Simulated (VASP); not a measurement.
Level of theory: PBE GGA, VASP's PBE PAW potentials (set 64) (plane waves; VASP).

The input files of a VASP run:

**POSCAR**
```
Sn
1
    0.0000000000     6.4890000000     6.4890000000
    6.4890000000     0.0000000000     6.4890000000
    6.4890000000     6.4890000000     0.0000000000
Sn
16
Direct
  0.0000000000   0.0000000000   0.0000000000
  0.0000000000   0.0000000000   0.5000000000
  0.0000000000   0.5000000000   0.0000000000
  0.0000000000   0.5000000000   0.5000000000
  0.5000000000   0.0000000000   0.0000000000
  0.5000000000   0.0000000000   0.5000000000
  0.5000000000   0.5000000000   0.0000000000
  0.5000000000   0.5000000000   0.5000000000
  0.1250000000   0.1250000000   0.1250000000
  0.1250000000   0.1250000000   0.6250000000
  0.1250000000   0.6250000000   0.1250000000
  0.1250000000   0.6250000000   0.6250000000
  0.6250000000   0.1250000000   0.1250000000
  0.6250000000   0.1250000000   0.6250000000
  0.6250000000   0.6250000000   0.1250000000
  0.6250000000   0.6250000000   0.6250000000
```

INCAR:
```
! general
SYSTEM      = Sn
PREC        = Normal
ENCUT       = 300   ! plane-wave cut-off (eV)
LREAL       = Auto
ISYM        = 0

! electronic loop
EDIFF       = 1E-5
NELM        = 100   ! most electronic steps
NELMIN      = 4
ALGO        = Fast   ! Davidson, then RMM-DIIS

! smearing
ISMEAR      = -1   ! Fermi-Dirac
SIGMA       = 0.0431

! functional
GGA         = PE

! ions
IBRION      = 0   ! molecular dynamics
NSW         = 50
ISIF        = 2
POTIM       = 2   ! step
TEBEG       = 500
TEEND       = 500
MDALGO      = 2
SMASS       = 1
RANDOM_SEED = 529038 0 0

! output
LWAVE       = .FALSE.
LCHARG      = .FALSE.
```

KPOINTS:
```
Regular mesh
0
gamma
  1 1 1
0 0 0
```

POTCAR, in this order: Sn_d (PBE.64 set). Program: vasp_gam.

Output of the run:

File OSZICAR:
```
...
       N       E                     dE             d eps       ncg     rms          rms(c)
DAV:   1    -0.431674410937E+02   -0.15308E-01   -0.34376E-04   164   0.691E-01    0.467E-03
RMM:   2    -0.431674464384E+02   -0.53447E-05   -0.53631E-05   218   0.342E-02    0.253E-03
RMM:   3    -0.431674468425E+02   -0.40411E-06   -0.11251E-05   163   0.130E-02    0.942E-04
RMM:   4    -0.431674471816E+02   -0.33911E-06   -0.42114E-06   151   0.848E-03
     36 T=   260. E= -.42770757E+02 F= -.43167447E+02 E0= -.43075008E+02  EK= 0.50392E+00 SP= -.22E+00 SK= 0.11E+00
       N       E                     dE             d eps       ncg     rms          rms(c)
DAV:   1    -0.431854004163E+02   -0.17954E-01   -0.33664E-04   164   0.717E-01    0.358E-03
RMM:   2    -0.431854048062E+02   -0.43899E-05   -0.53575E-05   210   0.310E-02    0.166E-03
RMM:   3    -0.431854058151E+02   -0.10089E-05   -0.11512E-05   161   0.132E-02    0.146E-03
RMM:   4    -0.431854061690E+02   -0.35393E-06   -0.44961E-06   152   0.896E-03
     37 T=   275. E= -.42770742E+02 F= -.43185406E+02 E0= -.43093743E+02  EK= 0.53252E+00 SP= -.24E+00 SK= 0.12E+00
       N       E                     dE             d eps       ncg     rms          rms(c)
DAV:   1    -0.432056323990E+02   -0.20227E-01   -0.33750E-04   164   0.740E-01    0.403E-03
RMM:   2    -0.432056387220E+02   -0.63230E-05   -0.64310E-05   273   0.387E-02    0.201E-03
RMM:   3    -0.432056395623E+02   -0.84022E-06   -0.14516E-05   168   0.134E-02    0.233E-03
RMM:   4    -0.432056398498E+02   -0.28751E-06   -0.35414E-06   153   0.868E-03
     38 T=   291. E= -.42770727E+02 F= -.43205640E+02 E0= -.43114687E+02  EK= 0.56446E+00 SP= -.26E+00 SK= 0.13E+00
       N       E                     dE             d eps       ncg     rms          rms(c)
DAV:   1    -0.432277503566E+02   -0.22111E-01   -0.33877E-04   164   0.768E-01    0.409E-03
RMM:   2    -0.432277531548E+02   -0.27982E-05   -0.46161E-05   222   0.308E-02    0.282E-03
RMM:   3    -0.432277538427E+02   -0.68800E-06   -0.11013E-05   163   0.123E-02    0.306E-03
RMM:   4    -0.432277541068E+02   -0.26405E-06   -0.42773E-06   152   0.865E-03
     39 T=   309. E= -.42770709E+02 F= -.43227754E+02 E0= -.43137455E+02  EK= 0.59942E+00 SP= -.28E+00 SK= 0.14E+00
       N       E                     dE             d eps       ncg     rms          rms(c)
DAV:   1    -0.432513185100E+02   -0.23565E-01   -0.34606E-04   164   0.793E-01    0.492E-03
RMM:   2    -0.432513249094E+02   -0.63994E-05   -0.67775E-05   279   0.369E-02    0.190E-03
RMM:   3    -0.432513260696E+02   -0.11601E-05   -0.17726E-05   165   0.140E-02    0.215E-03
RMM:   4    -0.432513264345E+02   -0.36497E-06   -0.42470E-06   150   0.921E-03
     40 T=   329. E= -.42770688E+02 F= -.43251326E+02 E0= -.43161628E+02  EK= 0.63707E+00 SP= -.30E+00 SK= 0.15E+00
       N       E                     dE             d eps       ncg     rms          rms(c)
DAV:   1    -0.432759162215E+02   -0.24590E-01   -0.35669E-04   156   0.822E-01    0.486E-03
RMM:   2    -0.432759211018E+02   -0.48803E-05   -0.57970E-05   248   0.332E-02    0.228E-03
RMM:   3    -0.432759222639E+02   -0.11621E-05   -0.15244E-05   168   0.134E-02    0.190E-03
RMM:   4    -0.432759225824E+02   -0.31855E-06   -0.39274E-06   152   0.903E-03
     41 T=   349. E= -.42770651E+02 F= -.43275923E+02 E0= -.43186780E+02  EK= 0.67704E+00 SP= -.32E+00 SK= 0.15E+00
       N       E                     dE             d eps       ncg     rms          rms(c)
DAV:   1    -0.433011494134E+02   -0.25227E-01   -0.36706E-04   156   0.845E-01    0.541E-03
RMM:   2    -0.433011548951E+02   -0.54817E-05   -0.58520E-05   278   0.363E-02    0.244E-03
RMM:   3    -0.433011559417E+02   -0.10466E-05   -0.16501E-05   159   0.142E-02    0.194E-03
RMM:   4    -0.433011563697E+02   -0.42798E-06   -0.43193E-06   152   0.970E-03
     42 T=   371. E= -.42770621E+02 F= -.43301156E+02 E0= -.43212526E+02  EK= 0.71897E+00 SP= -.35E+00 SK= 0.16E+00
       N       E                     dE             d eps       ncg     rms          rms(c)
DAV:   1    -0.433266075555E+02   -0.25452E-01   -0.38455E-04   156   0.875E-01    0.429E-03
RMM:   2    -0.433266130889E+02   -0.55334E-05   -0.65690E-05   270   0.359E-02    0.231E-03
RMM:   3    -0.433266144308E+02   -0.13419E-05   -0.18156E-05   164   0.141E-02    0.285E-03
RMM:   4    -0.433266148055E+02   -0.37473E-06   -0.43926E-06   151   0.948E-03
     43 T=   393. E= -.42770592E+02 F= -.43326615E+02 E0= -.43238462E+02  EK= 0.76249E+00 SP= -.37E+00 SK= 0.16E+00
       N       E                     dE             d eps       ncg     rms          rms(c)
DAV:   1    -0.433518893117E+02   -0.25275E-01   -0.40470E-04   156   0.899E-01    0.406E-03
RMM:   2    -0.433518973898E+02   -0.80782E-05   -0.86174E-05   287   0.388E-02    0.263E-03
RMM:   3    -0.433518985754E+02   -0.11855E-05   -0.19240E-05   167   0.146E-02    0.335E-03
RMM:   4    -0.433518989690E+02   -0.39363E-06   -0.43496E-06   152   0.946E-03
     44 T=   416. E= -.42770560E+02 F= -.43351899E+02 E0= -.43264192E+02  EK= 0.80721E+00 SP= -.39E+00 SK= 0.17E+00
       N       E                     dE             d eps       ncg     rms          rms(c)
DAV:   1    -0.433766040566E+02   -0.24705E-01   -0.43141E-04   168   0.926E-01    0.408E-03
RMM:   2    -0.433766087159E+02   -0.46593E-05   -0.63893E-05   278   0.364E-02    0.324E-03
RMM:   3    -0.433766098839E+02   -0.11680E-05   -0.18731E-05   161   0.151E-02    0.438E-03
RMM:   4    -0.433766103036E+02   -0.41975E-06   -0.49484E-06   152   0.101E-02
     45 T=   440. E= -.42770505E+02 F= -.43376610E+02 E0= -.43289332E+02  EK= 0.85275E+00 SP= -.42E+00 SK= 0.17E+00
       N       E                     dE             d eps       ncg     rms          rms(c)
DAV:   1    -0.434003961148E+02   -0.23786E-01   -0.47517E-04   216   0.959E-01    0.654E-03
RMM:   2    -0.434004026869E+02   -0.65721E-05   -0.93846E-05   287   0.402E-02    0.532E-03
RMM:   3    -0.434004033946E+02   -0.70765E-06   -0.21292E-05   165   0.159E-02    0.529E-03
RMM:   4    -0.434004038185E+02   -0.42388E-06   -0.52893E-06   152   0.104E-02
     46 T=   464. E= -.42770442E+02 F= -.43400404E+02 E0= -.43313543E+02  EK= 0.89871E+00 SP= -.44E+00 SK= 0.17E+00
       N       E                     dE             d eps       ncg     rms          rms(c)
DAV:   1    -0.434229623658E+02   -0.22559E-01   -0.49787E-04   162   0.978E-01    0.213E-02
RMM:   2    -0.434229663536E+02   -0.39878E-05   -0.55986E-05   257   0.299E-02    0.102E-02
RMM:   3    -0.434229689796E+02   -0.26260E-05   -0.18154E-05   160   0.156E-02    0.155E-03
RMM:   4    -0.434229692680E+02   -0.28846E-06   -0.57345E-06   152   0.110E-02
     47 T=   487. E= -.42770377E+02 F= -.43422969E+02 E0= -.43336528E+02  EK= 0.94472E+00 SP= -.47E+00 SK= 0.18E+00
       N       E                     dE             d eps       ncg     rms          rms(c)
DAV:   1    -0.434440289297E+02   -0.21060E-01   -0.54506E-04   162   0.993E-01    0.398E-03
RMM:   2    -0.434440373552E+02   -0.84255E-05   -0.89622E-05   288   0.486E-02    0.570E-03
RMM:   3    -0.434440384485E+02   -0.10934E-05   -0.21273E-05   162   0.159E-02    0.656E-03
RMM:   4    -0.434440392558E+02   -0.80726E-06   -0.52041E-06   152   0.108E-02
     48 T=   511. E= -.42770309E+02 F= -.43444039E+02 E0= -.43358026E+02  EK= 0.99045E+00 SP= -.49E+00 SK= 0.18E+00
       N       E                     dE             d eps       ncg     rms          rms(c)
DAV:   1    -0.434633943561E+02   -0.19356E-01   -0.60384E-04   162   0.102E+00    0.115E-02
RMM:   2    -0.434633900948E+02    0.42614E-05   -0.58554E-05   272   0.365E-02    0.517E-03
RMM:   3    -0.434633906397E+02   -0.54495E-06   -0.17835E-05   159   0.145E-02    0.551E-03
RMM:   4    -0.434633911175E+02   -0.47776E-06   -0.36867E-06   152   0.961E-03
     49 T=   534. E= -.42770235E+02 F= -.43463391E+02 E0= -.43377813E+02  EK= 0.10356E+01 SP= -.52E+00 SK= 0.17E+00
       N       E                     dE             d eps       ncg     rms          rms(c)
DAV:   1    -0.434808487138E+02   -0.17458E-01   -0.68870E-04   156   0.104E+00    0.121E-02
RMM:   2    -0.434808533174E+02   -0.46036E-05   -0.91484E-05   292   0.489E-02    0.400E-03
RMM:   3    -0.434808556125E+02   -0.22951E-05   -0.20019E-05   158   0.145E-02    0.421E-03
RMM:   4    -0.434808558731E+02   -0.26063E-06   -0.37170E-06   152   0.852E-03
     50 T=   557. E= -.42770148E+02 F= -.43480856E+02 E0= -.43395740E+02  EK= 0.10799E+01 SP= -.54E+00 SK= 0.17E+00
```

OUTCAR:
```
------------------------ aborting loop because EDIFF is reached ----------------------------------------
  FORCE on cell =-STRESS in cart. coord.  units (eV):
  Direction    XX          YY          ZZ          XY          YZ          ZX
  --------------------------------------------------------------------------------------
  Total       35.7495312     39.6107613     40.0193787      2.3595874     13.1516467      2.1633757
  in kB      104.8135944    116.1342858    117.3323060      6.9180441     38.5591453      6.3427737
  external PRESSURE =     112.7600621 kB  Pullay stress =       0.0000000 kB
  kinetic pressure (ideal gas correction) =      2.07 kB
  total pressure  =    114.83 kB
  Total+kin.   107.956     118.105     118.425       7.122      38.662       5.646
  volume of cell :      546.47
      direct lattice vectors                 reciprocal lattice vectors
     0.000000000  6.489000000  6.489000000    -0.077053475  0.077053475  0.077053475
     6.489000000  0.000000000  6.489000000     0.077053475 -0.077053475  0.077053475
     6.489000000  6.489000000  0.000000000     0.077053475  0.077053475 -0.077053475
 POSITION                                       TOTAL-FORCE (eV/Angst)
 -----------------------------------------------------------------------------------
      0.11601      0.12199      0.10933         0.167005     -0.057972     -0.352111
      3.54491      9.60920      6.65083        -0.548010      0.073117     -0.032990
      3.25085      6.49056      9.71211         0.567576     -0.079062      0.040691
      6.54810      9.82347      9.65878         0.267669      0.064630      0.367203
     12.76375      9.75931      9.79603         0.280875      0.030181      0.352469
      9.63469      6.48595      9.61840        -0.661692     -0.251200     -0.214335
      3.39097      3.08834      6.47580        -0.221361      0.409826     -0.323031
      6.51566      6.57350      6.43080        -0.045413     -0.314842     -0.397202
      1.58708      1.68673      1.75796         0.185652      0.385940      0.065750
      4.90833      4.98735      1.61046        -0.102237     -0.127994     -0.040579
      5.04507      1.60028      4.76820        -0.247285     -0.027794     -0.114582
      8.17550      4.88017      4.88802         0.193138     -0.137847      0.104440
      1.46990      4.78104      5.02999         0.037743     -0.375362     -0.077786
      4.57296      7.83957      4.89055         0.266012      0.372371      0.220250
      4.85198      4.92681      7.93919        -0.419108     -0.090728      0.321218
      7.98125      8.19172      7.99854         0.266835      0.122178      0.080285
 -----------------------------------------------------------------------------------
    total drift:                               -0.012600     -0.004558     -0.000308
  FREE ENERGIE OF THE ION-ELECTRON SYSTEM (eV)
  ---------------------------------------------------
  free  energy   TOTEN  =       -43.4808558731 eV

  energy  without entropy=      -43.3106232260  energy(sigma->0) =      -43.39573955
  ENERGY OF THE ELECTRON-ION-THERMOSTAT SYSTEM (eV)
  ---------------------------------------------------
% ion-electron   TOTEN  =       -43.480856  see above
  kinetic energy EKIN   =         1.079852
  kin. lattice  EKIN_LAT=         0.000000  (temperature  556.94 K)
  nose potential ES     =        -0.541859
  nose kinetic   EPS    =         0.172715
  ---------------------------------------------------
  total energy   ETOTAL =       -42.770148 eV
```
(Selected blocks of OUTCAR.)

**CONTCAR**
```
Sn
   1.00000000000000
     0.0000000000000000    6.4889999999999999    6.4889999999999999
     6.4889999999999999    0.0000000000000000    6.4889999999999999
     6.4889999999999999    6.4889999999999999    0.0000000000000000
  Sn
    16
Direct
     0.0088845648285289    0.0079639260505614    0.0099144118846727
    -0.0202560719385547    0.0451948344991154    0.5011001513490235
    -0.0020168606915676    0.4987210640502883    0.0022577961945666
    -0.0033779417721292    0.4918633750160921    0.5172436880258191
     0.5233159263927506   -0.0136789494620039   -0.0193388713432577
     0.4985103517366019   -0.0162481027872780    0.5010201559310734
     0.4756642723203306    0.5223017736438852    0.0002701375975811
     0.4999717980201098    0.4910586555849871    0.5130505326143011
     0.1431355649914884    0.1277778594144220    0.1168016535096627
     0.1301802786965652    0.1180024621926352    0.6384057454005675
     0.1019736788008333    0.6328393193940649    0.1446409491462229
     0.1227228736616632    0.6305550095772452    0.6293456557102917
     0.6427128065755006    0.1324437028624708    0.0940780775750131
     0.6285379108309139    0.1251302391478590    0.5795944908942012
     0.6175079045025211    0.6059767711439008    0.1417478057704581
     0.6325329430444447    0.6000980596717538    0.6298676197398035
```

At this cut-off the stress carries a Pulay error, which pulls relaxed volumes low.

The cell is a supercell, built from Sn (diamond, grey tin, stable below 13 °C). Its lattice is the typed one, not relaxed at this level. Γ alone is far too coarse a mesh for a 16-atom cell of tin, so the high pressure, the energies and the forces aren't converged and don't describe real grey tin. The 50 steps are also too few to reach equilibrium at 500 K, where grey tin isn't the stable phase.
